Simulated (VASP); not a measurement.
# HfSb2 in VASP: further runs, part 2 of 2

VASP 6.6.1. Earlier steps stand in the parts before.

## 3. Single point, PBE

Contents of INCAR:

```
ALGO = Normal ; DIPOL = 0.5 0.5 0.307
EDIFF = 1E-6 ; ENCUT = 520
GGA = PE ; IDIPOL = 3
ISIF = 2 ; ISMEAR = 0
LASPH = T ; LCHARG = F
LDIPOL = T ; LREAL = F
LWAVE = F ; NBANDS = 17
NELM = 80 ; PREC = Accurate
SIGMA = 0.01
```

Contents of KPOINTS:

```
k-points
0
Gamma
  9 9 1
```

Contents of POSCAR:

```
HfSb2
1.0
    5.1860828096     -0.0000002435      0.0000000000
   -2.5930411939      4.4912795810      0.0000000000
    0.0000000000      0.0000000000     24.7075696000
Hf Sb
1 2
Direct
    0.0000000000      0.0000000000      0.2939961346
    0.3333333333      0.6666666667      0.3129195362
    0.6666666667      0.3333333333      0.3129195362
```

Potentials or basis: VASP PAW PBE potentials, release 64 (Hf_pv, Sb).

Started as:

```console
> cat potpaw_PBE.64/Hf_pv/POTCAR potpaw_PBE.64/Sb/POTCAR > POTCAR
> mpirun -np 1 vasp_std > vasp.out
```

OUTCAR:

```text
EDIFF = 1E-6
   ENCUT = 520
   GGA = PE
   ISIF = 2
   ISMEAR = 0
   LASPH = T
   LREAL = F
   NELM = 80
   PREC = Accurate

 ion  position               nearest neighbor table
   1  0.000  0.000  0.294-   2 3.03   3 3.03   2 3.03   3 3.03   3 3.03   2 3.03
   2  0.333  0.667  0.313-   3 2.99   3 2.99   3 2.99   1 3.03   1 3.03   1 3.03
   3  0.667  0.333  0.313-   2 2.99   2 2.99   2 2.99   1 3.03   1 3.03   1 3.03

  LATTYP: Found a hexagonal cell.
 ALAT       =     5.1860828096
 C/A-ratio  =     4.7642065326

  Lattice vectors:

 A1 = (   5.1860828096,  -0.0000002435,   0.0000000000)
 A2 = (  -2.5930411939,   4.4912795810,   0.0000000000)
 A3 = (   0.0000000000,   0.0000000000,  24.7075696000)

Analysis of symmetry for initial positions (statically):
=====================================================================
 Subroutine PRICEL returns:
 Original cell was already a primitive cell.

 Routine SETGRP: Setting up the symmetry group for a
 hexagonal supercell.

 Subroutine GETGRP returns: Found 12 space group operations
 (whereof 12 operations were pure point group operations)
 out of a pool of 24 trial point group operations.

The static configuration has the point symmetry C_6v.

Analysis of symmetry for dynamics (positions and initial velocities):
=====================================================================
 Subroutine PRICEL returns:
 Original cell was already a primitive cell.

 Routine SETGRP: Setting up the symmetry group for a
 hexagonal supercell.

 Subroutine GETGRP returns: Found 12 space group operations
 (whereof 12 operations were pure point group operations)
 out of a pool of 24 trial point group operations.

The dynamic configuration has the point symmetry C_6v.

 Subroutine INISYM returns: Found 12 space group operations
 (whereof 12 operations are pure point group operations),
 and found     1 'primitive' translations

----------------------------------------------------------------------------------------
[... 108 lines left out ...]
   LHFCALC =     F    Hartree Fock is set to
   AEXX    =    0.0000 exact exchange contribution
   IVDW    =     0    specifies the selected vdW correction
   LEPSILON=     F    determine dielectric tensor
   LRPA    =     F    only Hartree local field effects (RPA)
 non-spin polarized calculation
 Gauss-broadening in eV      SIGMA  =   0.01
  energy-cutoff  :      520.00
  volume of cell :      575.49
 maximum number of plane-waves:     15595
 NGX is ok and might be reduce to    40
   NGX = 19   NGY = 19   NGZ = 91

 number of electron      19.9999998 magnetization

 dipolmoment           0.000000      0.000000      0.139326 electrons x Angstroem

 Free energy of the ion-electron system (eV)
  ---------------------------------------------------
  ext. energy  EPLUGINS =         0.00000000
  ---------------------------------------------------
  free energy    TOTEN  =       -16.03509794 eV

  energy without entropy =      -16.03509794  energy(sigma->0) =      -16.03509794

 E-fermi :  -2.4799     XC(G=0):  -1.9866

 val. band max:       -2.5491858785   @ k =   0.0000   0.0000   0.0000
 cond. band min:      -2.4023795070   @ k =   0.0000   0.0000   0.0000
 fundamental gap:      0.1468063715
 Fermi energy:        -2.4799098062

 k-point     1 :       0.0000    0.0000    0.0000
  band No.  band energies     occupation
      1     -34.6481      2.00000
      2     -33.9200      2.00000
      3     -33.9200      2.00000
      4     -13.4930      2.00000
      5      -8.2650      2.00000
      6      -6.2422      2.00000
[... 217 lines left out ...]
      4     -11.5874      2.00000
      5     -11.5874      2.00000
      6      -7.6423      2.00000
[... 9 lines left out ...]
     16       1.2671      0.00000
     17       1.2671      0.00000

------------------------ aborting loop because EDIFF is reached ----------------------------------------

 vacuum level on the upper side and lower side of the slab       (xc-potential included)         0.524        -0.536

  FORCE on cell =-STRESS in cart. coord.  units (eV):
  Direction    XX          YY          ZZ          XY          YZ          ZX
  --------------------------------------------------------------------------------------
  -------------------------------------------------------------------------------------
  Total       -0.1423687     -0.1423687     -0.0186974     -0.0000000      0.0000000      0.0000000
  in kB       -0.3963560     -0.3963560     -0.0520539     -0.0000000      0.0000000      0.0000000
  external PRESSURE =      -0.2815886 kB  Pullay stress =       0.0000000 kB

 VOLUME and BASIS-vectors are now :
 -----------------------------------------------------------------------------
  energy-cutoff  :      520.00
  volume of cell :      575.49
      direct lattice vectors                 reciprocal lattice vectors
     5.186082810 -0.000000243  0.000000000     0.192823768  0.111326842  0.000000000
    -2.593041194  4.491279581  0.000000000     0.000000010  0.222653702  0.000000000
     0.000000000  0.000000000 24.707569600     0.000000000  0.000000000  0.040473426

 POSITION                                       TOTAL-FORCE (eV/Angst)
 -----------------------------------------------------------------------------------
      0.00000      0.00000      7.26393        -0.000000      0.000000      0.037034
      0.00000      2.99419      7.73148        -0.000000      0.000000     -0.018517
      2.59304      1.49709      7.73148         0.000000     -0.000000     -0.018517
 -----------------------------------------------------------------------------------
    total drift:                               -0.000000     -0.000000      0.000137

  FREE ENERGIE OF THE ION-ELECTRON SYSTEM (eV)
  ---------------------------------------------------
  free  energy   TOTEN  =       -16.0350979377 eV

  energy  without entropy=      -16.0350979377  energy(sigma->0) =      -16.03509794

 vacuum level on the upper side and lower side of the slab         2.041         0.939
```

It took 1.7 min on 1 thread of AMD EPYC 9R45 (Zen 5), shared host; peak memory 0.68 GiB.

What came out:

```yaml
Free_energy: -16.0351 eV
Largest_force: 0.037 eV/Å
Band_gap_on_the_k_mesh: 0.15 eV, direct
```

Forces on the atoms (eV/Å):
```
Hf   0.000  0.000  0.037
Sb   0.000  0.000 -0.019
Sb   0.000  0.000 -0.019
```

Levels at points of the mesh, in eV from the valence-band top:
| k point | band 8 | band 9 | band 10 | band 11 | band 12 | band 13 |
| --- | --- | --- | --- | --- | --- | --- |
| (0.00, 0.00, 0.00) | -2.68 | 0.00 | 0.00 | 0.15 | 1.49 | 1.49 |

Caveat: spin-orbit coupling is left out, which moves the levels of the heavy elements.

## 4. Single point, PBE

This run uses another cell than the first one, of 187.66 Å³/atom, 0.979 times its volume.

Contents of INCAR:

```
SYSTEM = HfSb2
PREC = Accurate ; ENCUT = 520
EDIFF = 1E-7 ; ISMEAR = 0
SIGMA = 0.1 ; LREAL = .False.
LASPH = .True. ; NELM = 80
ALGO = Normal ; ISIF = 2
LWAVE = .False. ; LCHARG = .False.
LDIPOL = .True. ; IDIPOL = 3
DIPOL = 0.5 0.5 0.307 ; GGA = PE
NBANDS = 17
```

Contents of KPOINTS:

```
regular mesh
0
Gamma
  3 3 1
  0 0 0
```

Contents of POSCAR:

```
HfSb2
1.0
    5.1294020932     -0.0000002409      0.0000000000
   -2.5647008380      4.4421926394      0.0000000000
    0.0000000000      0.0000000000     24.7075696000
Hf Sb
1 2
Direct
    0.0000000000      0.0000000000      0.2901180992
    0.3333333333      0.6666666667      0.3148585539
    0.6666666667      0.3333333333      0.3148585539
```

Started as:

```console
> cat potpaw_PBE.64/Hf_pv/POTCAR potpaw_PBE.64/Sb/POTCAR > POTCAR
> mpirun -np 1 vasp_std > vasp.out
```

It took 43 s on 1 thread of AMD EPYC 9R45 (Zen 5), shared host; peak memory 0.6 GiB.

Results (log left out):

```
Free energy            : -15.4496 eV
Largest force          : 0.012 eV/Å
Band gap on the k mesh : 0.24 eV, indirect (least direct gap 0.29 eV)
```

Forces in eV/Å, atoms in the order of the input:
```
Hf   0.000  0.000 -0.012
Sb   0.000  0.000  0.006
Sb   0.000  0.000  0.006
```

Levels at points of the mesh, in eV from the valence-band top:
| k point | band 7 | band 8 | band 9 | band 10 | band 11 | band 12 | band 13 | band 14 |
| --- | --- | --- | --- | --- | --- | --- | --- | --- |
| (0.00, 0.00, 0.00) | -3.65 | -2.75 | -0.05 | -0.05 | 0.24 | 1.92 | 1.92 | 2.14 |

Caveat: the k mesh is coarse (spacing up to 0.47 Å⁻¹), so the values aren't converged; spin-orbit coupling is left out, which moves the levels of the heavy elements.

## 5. Single point, PBE

This run uses another cell than the first one, of 163.57 Å³/atom, 0.853 times its volume.

Contents of INCAR:

```
PREC = Accurate
ENCUT = 520
EDIFF = 1E-6
ISMEAR = 0
SIGMA = 0.1
LREAL = F
LASPH = T
NELM = 80
ALGO = Normal
ISIF = 2
LWAVE = F
LCHARG = F
LDIPOL = T
IDIPOL = 3
DIPOL = 0.5 0.5 0.505
GGA = PE
NBANDS = 17
```

Contents of KPOINTS:

```
regular mesh
0
Gamma
  3 3 1
```

Contents of POSCAR:

```
HfSb2
1.0
    6.1461250000      0.0000000000      0.0000000000
   -3.0730620000      5.3227000000      0.0000000000
    0.0000000000      0.0000000000     15.0000000000
Hf Sb
1 2
Direct
    0.0000000000      0.0000000000      0.4848738400
    0.3333333300      0.6666666700      0.5151261600
    0.6666666700      0.3333333300      0.5151261600
```

Potentials or basis: VASP PAW PBE potentials, release 64 (Hf_pv, Sb).

Started as:

```console
> cat potpaw_PBE.64/Hf_pv/POTCAR potpaw_PBE.64/Sb/POTCAR > POTCAR
> mpirun -np 1 vasp_std > vasp.out
```

OUTCAR:

```text
PREC = Accurate
   ENCUT = 520
   EDIFF = 1E-6
   ISMEAR = 0
   LREAL = F
   LASPH = T
   NELM = 80
   ISIF = 2
   GGA = PE

 ion  position               nearest neighbor table
   1  0.000  0.000  0.485-   2 3.58   3 3.58   2 3.58   3 3.58   3 3.58   2 3.58
   2  0.333  0.667  0.515-   3 3.55   3 3.55   3 3.55   1 3.58   1 3.58   1 3.58
   3  0.667  0.333  0.515-   2 3.55   2 3.55   2 3.55   1 3.58   1 3.58   1 3.58

  LATTYP: Found a hexagonal cell.
 ALAT       =     6.1461250000
 C/A-ratio  =     2.4405621428

  Lattice vectors:

[... 234 lines left out ...]
  Direction    XX          YY          ZZ          XY          YZ          ZX
  --------------------------------------------------------------------------------------
  -------------------------------------------------------------------------------------
  Total      -11.4771995    -11.4771979     -0.3364187     -0.0000011      0.0000000      0.0000000
  in kB      -37.4732947    -37.4732892     -1.0984141     -0.0000035      0.0000000      0.0000000
  external PRESSURE =     -25.3483327 kB  Pullay stress =       0.0000000 kB

 VOLUME and BASIS-vectors are now :
 -----------------------------------------------------------------------------
  energy-cutoff  :      520.00
  volume of cell :      490.71
      direct lattice vectors                 reciprocal lattice vectors
     6.146125000  0.000000000  0.000000000     0.162704143  0.093937272  0.000000000
    -3.073062000  5.322700000  0.000000000     0.000000000  0.187874575  0.000000000
     0.000000000  0.000000000 15.000000000     0.000000000  0.000000000  0.066666667

 POSITION                                       TOTAL-FORCE (eV/Angst)
 -----------------------------------------------------------------------------------
      0.00000      0.00000      7.27311        -0.000000     -0.000000      0.731742
      0.00000      3.54847      7.72689         0.000000      0.000000     -0.365871
      3.07306      1.77423      7.72689        -0.000000      0.000000     -0.365871
 -----------------------------------------------------------------------------------
    total drift:                               -0.000000     -0.000000      0.000302

  FREE ENERGIE OF THE ION-ELECTRON SYSTEM (eV)
  ---------------------------------------------------
  free  energy   TOTEN  =       -13.0396495791 eV

  energy  without entropy=      -12.9797567607  energy(sigma->0) =      -13.00970317

 vacuum level on the upper side and lower side of the slab         2.033         1.547
```

OSZICAR:

```text
N       E                     dE             d eps       ncg     rms          rms(c)
DAV:   1     0.497434420517E+02    0.49743E+02   -0.69756E+03   134   0.754E+02
DAV:   2    -0.106898535820E+02   -0.60433E+02   -0.59315E+02   131   0.117E+02
DAV:   3    -0.159348922146E+02   -0.52450E+01   -0.52128E+01   156   0.312E+01
[... 17 lines left out ...]
DAV:  21    -0.130396188769E+02   -0.32332E-04   -0.78024E-06   106   0.806E-03    0.143E-02
DAV:  22    -0.130396359877E+02   -0.17111E-04   -0.50360E-06    97   0.627E-03    0.206E-03
DAV:  23    -0.130396452563E+02   -0.92686E-05   -0.40894E-07    81   0.269E-03    0.336E-03
DAV:  24    -0.130396486720E+02   -0.34157E-05   -0.34641E-07    65   0.164E-03    0.776E-04
DAV:  25    -0.130396495791E+02   -0.90705E-06   -0.60446E-08    73   0.762E-04
   1 F= -.13039650E+02 E0= -.13009703E+02  d E =-.598928E-01
```

stdout:

```text
POSCAR found type information on POSCAR HfSb
 POSCAR found :  2 types and       3 ions
 scaLAPACK will be used
 LDA part: xc-table for (Slater+PW92), standard interpolation
 POSCAR, INCAR and KPOINTS ok, starting setup
 FFT: planning ... GRIDC
 FFT: planning ... GRID_SOFT
 FFT: planning ... GRID
 WAVECAR not read
 entering main loop
```

Run time: 36 s. Hardware: 1 thread of AMD EPYC 9R45 (Zen 5), shared host; peak memory 0.48 GiB.

Results:

```
Free energy            : -13.0396 eV
Largest force          : 0.732 eV/Å
Band gap on the k mesh : none (metal or under the smearing width)
```

Forces in eV/Å, atoms in the order of the input:
```
Hf   0.000  0.000  0.732
Sb   0.000  0.000 -0.366
Sb   0.000  0.000 -0.366
```

Levels at points of the mesh, in eV from the Fermi level:
```tsv
k point	band 7	band 8	band 9	band 10	band 11	band 12	band 13	band 14
(0.00, 0.00, 0.00)	-2.23	-1.52	-0.41	-0.04	-0.04	0.78	0.78	0.88
```

Caveat: the k mesh is coarse (spacing up to 0.39 Å⁻¹), so the values aren't converged.

## 6. Summary

| cell | k mesh | smearing | mesh quality | gap on the mesh (eV) | largest force (eV/Å) |
| --- | --- | --- | --- | --- | --- |
| P6mm, 191.77 Å³/atom | 9 × 9 × 1 | gaussian 0.01 eV | not flagged | 0.14 | 0.01 |
| P6mm, 191.83 Å³/atom | 9 × 9 × 1 | gaussian 0.01 eV | not flagged | 0.15 | 0.04 |
| P6mm, 187.66 Å³/atom | 3 × 3 × 1 | gaussian 0.1 eV | coarse | 0.24 | 0.01 |
| P6mm, 163.57 Å³/atom | 3 × 3 × 1 | gaussian 0.1 eV | coarse | none | 0.73 |

Alike in all rows: task single point; level PBE; potentials or basis VASP PAW PBE potentials, release 64 (Hf_pv, Sb); no spin polarisation; cutoff (eV) 520.

Caveats: some runs use coarse meshes; spin-orbit coupling is left out, which moves the levels of the heavy elements (some runs).

Total energies depend on the potentials used, so only differences within one code and one set of settings carry meaning.
